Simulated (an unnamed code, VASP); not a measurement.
# Ti in two plane-wave programs

Wanted: the spread between two codes on one cell, functional and k mesh. Of the first pair: The structure shown is the start of the unnamed-code relaxation below; VASP solves that cell, so the two are compared at the walk's first step.

Method: plane waves, with VASP 6.6.1 beside it; PBE, in the unnamed code.

### 1. The starting structure

The cell holds 4 atoms: 4 Ti. Its edges and angles: a = 2.940 Å, b = 2.940 Å, c = 21.975 Å, α = 90.0°, β = 90.0°, γ = 60.0°. It derives from Ti. Vacuum lies along c.

### 2. The unnamed code: relaxation, PBE

The unnamed code runs on its default PAW (the set named soft_2) files.

The two programs are compared at the cell with which this relaxation starts, whose forces are those of its first step.

The input, input.yaml:

```yaml
crystal:
  lattice:
    - [2.94, 0.0, 0.0]
    - [1.47, 2.5461146871, 0.0]
    - [0.0, 0.0, 21.975]
  atoms:
    - { symbol: Ti, position: [0.0, 0.0, 0.658703072] }
    - { symbol: Ti, position: [0.666666667, 0.666666667, 0.552901024] }
    - { symbol: Ti, position: [0.0, 0.0, 0.447098976] }
    - { symbol: Ti, position: [0.666666667, 0.666666667, 0.341296928] }
kpoints:
  mp_grid: { grid: [18, 18, 1] }
scf:
  occupations: { method: fermi_dirac, width: 0.05 }
  n_extra_bands: 12
hamiltonian:
  xc: pbe
  pseudopotentials: { kind: paw }
output:
  forces: true
  write_potential: true
  volumetric_format: []
  dos:
    projected: true
    de: 0.05
    e_range: [-30, 12]
    method: { smearing: { sigma: 0.1, scheme: gaussian } }
efield:
  axis: 3
  dipole_correction: true
relax:
  f_tol: 0.03
  max_steps: 50
  constraints: [{ sites: [2, 3] }]
```

Run with:

```sh
dft run input.yaml --threads 8 --pin off --max-ram 20480MiB --backend cpu --events-out ev --progress --plain --runs-dir out
```

Numbers of over 12 decimals in the logs are rounded to 6 here.

The log of the run:

```text
scf.n_extra_bands = 12 over 24 filled bands (N_el = 48.0): the run solves 36 bands
Engine: dft, aarch64-unknown-linux-gnu
Pseudopotentials: kind: paw
Pseudopotential: Ti, paw, valence charge 12, recommended cutoff 420 eV (normal), Ti.paw
Functional definition: PBE
  parameter kappa = 0.804
  parameter beta = 0.066725
  exchange = pbe_x(kappa = kappa, mu = beta*pi^2/3)
  correlation = pbe_c(beta = beta)
Crystal: 4 atoms, lattice volume = 164.496 Å³
Basis set: ecut = 420 eV, 3169 PW (Γ), exchange–correlation on 40×40×300 points (8 copies of the dense FFT grid, shifted against one another)
Bands: 36, of which v1, the nominal top of the filled ones, is band 24 counted from 1 (23 counted from 0)
Symmetry: 6 space group operations
k-points: 37 of 324 (time reversal used)
Non-local potential: Ti, projectors of the file, l = 0: 3, l = 1: 2, l = 2: 3, l = 3: 1
PAW form: soft (Blöchl's): semilocal exchange-correlation on the pseudo side does not see the compensation charge
PAW one-centre angular grid: Ti, 590 points (default); XC on 64 Gauss nodes
Initial density: superposition of atomic densities (neutral atoms: chi_scale 0, normalization atom), corrected by the library's trained network
Initial wavefunctions: pseudopotential atomic-orbital guess
Functional: x = pbe(κ = 0.804, μ = 0.219515), c = pbe(β = 0.066725)
SCF iter   1: F=—  HF=-9996.753415 eV  |F-HF|=—  |Δ(HF+E_count)|=         —  Δρ=7.39e-3  dr2=4.71e-1  ethr=1.77e-3  p=0.000 e·Å  D=1.28e-13 V/Å  ΔV_dip=-0.00 eV  dr2_dipole=6.08e-8  V_vac-E_F(+/−)=4.13/4.13 eV  ⟨swp⟩=6.5  Hψ=5694  notcnv=0  defer=11
efield: sawtooth ramp at fractional position 0.9500 (placed from the atoms, in the widest stretch of the axis that holds none; the zero of the levels goes with the place), width 0.1000; the density the first Hamiltonian is built on has a dipole p = 0.000 e·Å; the dipole correction subtracts the counter field D = 1.28e-13 V/Å, which shifts the + side's vacuum level by -0.00 eV against the − side's; the planar-averaged density in the ramp window peaks in size at 1.7e-4 e/Å³
preconditioner: auto → LDOS  [metal: Δε(μ)=0.007 eV  Ē_g=3.047 eV  σ=0.050 eV  W_gap=0.03  n_scr=14 (ndim 8)  ℏωp=11.6 eV  f_vac=0.495  D(μ)=8.64/eV (n_scr^D=98)  β→1.0]
SCF iter   2: F=—  HF=-9996.743258 eV  |F-HF|=—  |Δ(HF+E_count)|=   1.02e-2  Δρ=2.68e-3  dr2=3.00e-2  ethr=9.82e-4  p=-0.000 e·Å  D=-4.58e-5 V/Å  ΔV_dip=0.00 eV  dr2_dipole=7.87e-6  V_vac-E_F(+/−)=4.40/4.40 eV  ⟨swp⟩=2.0  Hψ=1845  notcnv=0  defer=31
SCF iter   3: F=—  HF=-9996.742977 eV  |F-HF|=—  |Δ(HF+E_count)|=   2.81e-4  Δρ=9.14e-4  dr2=3.90e-3  ethr=6.25e-5  p=-0.000 e·Å  D=-7.91e-6 V/Å  ΔV_dip=0.00 eV  dr2_dipole=1.12e-5  V_vac-E_F(+/−)=4.40/4.40 eV  ⟨swp⟩=2.1  Hψ=1927  notcnv=0  defer=52
SCF iter   4: F=—  HF=-9996.742847 eV  |F-HF|=—  |Δ(HF+E_count)|=   1.30e-4  Δρ=2.48e-4  dr2=1.25e-4  ethr=8.13e-6  p=-0.000 e·Å  D=-2.11e-5 V/Å  ΔV_dip=0.00 eV  dr2_dipole=7.83e-9  V_vac-E_F(+/−)=4.43/4.43 eV  ⟨swp⟩=2.0  Hψ=1555  notcnv=0  defer=48
SCF iter   5: F=—  HF=-9996.742906 eV  |F-HF|=—  |Δ(HF+E_count)|=   5.91e-5  Δρ=1.31e-4  dr2=5.36e-5  ethr=2.60e-7  p=0.000 e·Å  D=1.00e-5 V/Å  ΔV_dip=-0.00 eV  dr2_dipole=4.12e-7  V_vac-E_F(+/−)=4.45/4.45 eV  ⟨swp⟩=3.2  Hψ=2343  notcnv=0  defer=48
SCF iter   6: F=-9996.742905 eV  HF=-9996.742913 eV  |F-HF|=8.31e-6  |Δ(HF+E_count)|=   7.38e-6  Δρ=4.91e-5  dr2=1.25e-5  ethr=4.69e-8  p=0.000 e·Å  D=3.31e-6 V/Å  ΔV_dip=-0.00 eV  dr2_dipole=3.26e-8  V_vac-E_F(+/−)=4.46/4.46 eV  ⟨swp⟩=12.7  Hψ=9952  notcnv=0
SCF 1 converged in 6 iterations: F = -9996.742905 eV  dr2 = 1.25e-5
  greatest PAW one-centre occupation: 0.999 electrons in one spin orbital (limit 2), on the Ti atom at site 1 (counted from 0), in its partial waves of l = 0
relax step   1: F+E_penalty+E_count = -9996.74290489 eV  Δ(F+E_penalty+E_count) = +0.000e0 eV  max|allowed force component| = 7.012e-1 eV/Å  Δτ_max = 0.0000 Å  (6 SCF iters, dr2 threshold 2.25e-5 eV, accepted)
[...]
relax step   4: F+E_penalty+E_count = -9996.79926024 eV  Δ(F+E_penalty+E_count) = -7.453e-6 eV  max|allowed force component| = 6.557e-3 eV/Å  Δτ_max = 0.0000 Å  (5 SCF iters, accepted)
[...]
relax step   5: F+E_penalty+E_count = -9996.79927011 eV  Δ(F+E_penalty+E_count) = -9.870e-6 eV  max|allowed force component| = 5.147e-3 eV/Å  Δτ_max = 0.0064 Å  (6 SCF iters, accepted)
NSCF: frozen V_eff on 37 k-points
the band table was solved once a step of the walk had ended and its energy, with any forces and stress, was formed, with the checks that follow a solve (6392 applications of the Hamiltonian). They found nothing against the state; the energy, forces and stress were not computed again (output.eigenvalues in the input reference)
WARN: The output density's exchange-correlation potential varies sharply where the density is thin. Do not read a vacuum level from v_tot or v_xc, or from such a field of the output density. On a cell that repeats whose density bears no net charge and no dipole along the vacuum's axis use v_es (v_loc + v_h of the components); under efield.dipole_correction with no amplitude use v_es + v_field, which holds any externa [...]
SCF converged after 6 iterations
Free energy (F): -9996.799270 eV
Harris-Foulkes:  -9996.799270 eV  (|F-HF|=7.52e-9)
Internal energy: -9996.733023 eV  (E = F + TS)
E sigma→0 (E₀):  -9996.766147 eV
Entropy (-TS):   -0.066247 eV (-16.562 meV/atom)
Fermi energy:    3.239086 eV
Dipole field:    D = 0.003495 V/Å  (p = 0.003178 e·Å, saw-weighted, corrected)
Work function:   Φ+ = 4.4068 eV   Φ− = 4.4836 eV
Levels:          The Fermi level and band energies are counted from a zero that moves with the ramp; work functions are not
--- Per-component energies (eV) ---
  E_band       = -1115.332014
  E_kinetic    = 1086.479503
  E_local      = -38554.866257  (includes V_loc(G=0)·N_el)
  E_nonlocal   = 34.203733
  E_hartree    = 18743.724081
  E_xc         = -387.284996
  E_vxc        = -484.237308  (∫ρ·V_xc dr)
  E_paw        = -4190.839467  (= ΣΔE_a)
  E_vpaw       = -684.380514  (= ΣTr[D̂ρ^β])
  E_aug_tail   = 0.000476  (compensation charges beyond the density's cutoff)
  E_efield     = 0.000006  (sawtooth field / dipole correction)
  E_vefield    = -0.000485  (∫n·V_field dr)
  E_ewald      = 13271.849899
  E_smearing   = -0.066247  (= −TS)
  E_closure    = -0.000000  (closes the sum)
  Σ components = -9996.799270   (vs F -9996.799270, Δ=0.00e0)
--- Forces (eV/Å), atoms counted from 1 ---
  atom   1  Ti     0.00000000     0.00000000     0.00145703
  atom   2  Ti    -0.00000000     0.00000000     0.00514699
  atom   3  Ti     0.00000000     0.00000000    -0.61537145
  atom   4  Ti    -0.00000000     0.00000000     0.60872941
  max |Σ_I F_I| component: 3.80e-5 eV/Å
--- Band table (eV; the first three rows and the last of 37) ---
  k-point 0: bands = [... 20 lower, 2.9799, 3.2280, 3.6801, 3.7355, 3.8833, 3.8833, 3.9562, 3.9562, ... 8 higher]
  k-point 1: bands = [... 20 lower, 2.9535, 3.2194, 3.5882, 3.6563, 3.8493, 3.9308, 3.9316, 4.0074, ... 8 higher]
  k-point 2: bands = [... 20 lower, 2.8570, 3.1426, 3.3605, 3.5544, 3.6995, 3.8114, 4.0037, 4.0618, ... 8 higher]
  k-point 36: bands = [... 20 lower, 2.0654, 2.4456, 2.5173, 3.1842, 3.1915, 3.3226, 3.3631, 3.5119, ... 8 higher]
--- Relaxed structure (5 steps of the walk, 5 accepted, 0 SCFs on fresh bases) ---
  F+E_penalty+E_count = -9996.79927011 eV   max|allowed force component| = 5.147e-3 eV/Å
  atoms:
    - { symbol: Ti, position: [0, 0, 0.655254] }
    - { symbol: Ti, position: [0.666667, 0.666667, 0.556889] }
    - { symbol: Ti, position: [0.0, 0.0, 0.447098976] }
    - { symbol: Ti, position: [0.666667, 0.666667, 0.341297] }
```

Run time: 13 s. Hardware: 8 threads of Arm Neoverse V1, shared host; peak memory 0.64 GiB.

### 3. VASP: single point, PBE, start cell, pair 1

The same cell, functional, mesh and smearing now go to VASP, with its own data sets.

Lines of VASP's logs that name or quote its potential files are left out.

The input, INCAR:

```
SYSTEM = Ti
PREC = Accurate
ENCUT = 400
EDIFF = 1E-06
NELM = 120
ISMEAR = -1
SIGMA = 0.05
LREAL = .FALSE.
ALGO = Normal
GGA = PE
NBANDS = 30
LASPH = .TRUE.
LORBIT = 11
LWAVE = .FALSE.
LCHARG = .FALSE.
ISIF = 2
LDIPOL = .TRUE.
IDIPOL = 3
DIPOL = 0.5 0.5 0.5
LVHAR = .TRUE.
GGA_COMPAT = .FALSE.
NELMDL = -8
KPAR = 4
```

The input, POSCAR:

```
Ti
1.0
    2.9400000000      0.0000000000      0.0000000000
    1.4700000000      2.5461146871      0.0000000000
    0.0000000000      0.0000000000     21.9750000000
Ti
4
Direct
    0.0000000410      0.0000000410      0.6587030717
    0.6666667076      0.6666667076      0.5529010239
    0.0000000410      0.0000000410      0.4470989761
    0.6666667076      0.6666667076      0.3412969283
```

The input, KPOINTS:

```
Automatic mesh
0
Gamma
18 18 1
0 0 0
```

Potentials, in the order of the species: Ti_sv (PBE family, release 64).

Run with:

```sh
mpirun -np 4 vasp_std
```

The log of the run:

```text
[banner, memory and clock lines left out]
running    4 mpi-ranks, on    1 nodes
 distrk:  each k-point on    1 cores,    4 groups
 distr:  one band on    1 cores,    1 groups

 POSCAR found type information on POSCAR Ti
 POSCAR found :  1 types and       4 ions
 LDA part: xc-table for (Slater+PW92), standard interpolation
 POSCAR, INCAR and KPOINTS ok, starting setup
 FFT: planning ... GRIDC
 FFT: planning ... GRID_SOFT
 FFT: planning ... GRID
 WAVECAR not read
 entering main loop
       N       E                     dE             d eps       ncg     rms          rms(c)
DAV:   1     0.522052539063E+03    0.52205E+03   -0.24082E+04  2628   0.142E+03
DAV:   2     0.407226312129E+02   -0.48133E+03   -0.47103E+03  2364   0.477E+02
DAV:   3    -0.234529915264E+02   -0.64176E+02   -0.62529E+02  3808   0.149E+02
DAV:   4    -0.343259670842E+02   -0.10873E+02   -0.10760E+02  3340   0.523E+01
DAV:   5    -0.352284344722E+02   -0.90247E+00   -0.90115E+00  3530   0.137E+01
DAV:   6    -0.352543604128E+02   -0.25926E-01   -0.25913E-01  3366   0.269E+00
DAV:   7    -0.352551224869E+02   -0.76207E-03   -0.76187E-03  3532   0.391E-01
DAV:   8    -0.352551430877E+02   -0.20601E-04   -0.20594E-04  3172   0.682E-02    0.170E+01
DAV:   9    -0.518936526650E+02   -0.16639E+02   -0.17243E+02  3618   0.728E+01    0.283E+01
DAV:  10    -0.296917768563E+02    0.22202E+02   -0.10797E+02  3310   0.408E+01    0.880E+00
DAV:  11    -0.296589144407E+02    0.32862E-01   -0.23015E+01  3236   0.212E+01    0.469E+00
DAV:  12    -0.294930056856E+02    0.16591E+00   -0.17350E+00  3054   0.632E+00    0.345E+00
DAV:  13    -0.294360939511E+02    0.56912E-01   -0.14828E-01  3190   0.257E+00    0.257E+00
DAV:  14    -0.294069899191E+02    0.29104E-01   -0.15775E-01  2994   0.327E+00    0.799E-01
[...]
DAV:  22    -0.293977938961E+02   -0.38741E-04   -0.52812E-05  3082   0.704E-02    0.112E-02
DAV:  23    -0.293978208023E+02   -0.26906E-04   -0.29222E-05  2442   0.517E-02    0.136E-02
DAV:  24    -0.293978724475E+02   -0.51645E-04   -0.15660E-05  2696   0.338E-02    0.871E-03
DAV:  25    -0.293978821481E+02   -0.97005E-05   -0.12667E-06  1520   0.875E-03    0.629E-03
DAV:  26    -0.293978962571E+02   -0.14109E-04   -0.13184E-06  1396   0.111E-02    0.310E-03
DAV:  27    -0.293978985783E+02   -0.23212E-05   -0.34457E-07  1348   0.675E-03    0.183E-03
DAV:  28    -0.293979002691E+02   -0.16909E-05   -0.17917E-07  1364   0.349E-03    0.468E-04
DAV:  29    -0.293979010648E+02   -0.79563E-06   -0.14391E-07  1348   0.323E-03
   1 F= -.29397901E+02 E0= -.29361656E+02  d E =-.724899E-01
```

Hardware: 4 MPI ranks of Intel Xeon Platinum 8559C (Emerald Rapids), shared host.

(Continued in part 2 of 2.)

[Lines on the potential files, build, host, timing and source positions are cut from VASP's logs without a mark.]

[Logs are printed without paths, hosts, clocks, repeated set-up lines and the standing remarks that a program may print on its own settings, such as how far it seeks lower states.]

[Hosts, paths, dates, database ids (printed as entryN), source tags and the programs' standing remarks are cut or masked in the printed files.]

[VASP runs that did not converge can be left out without a line of their own.]
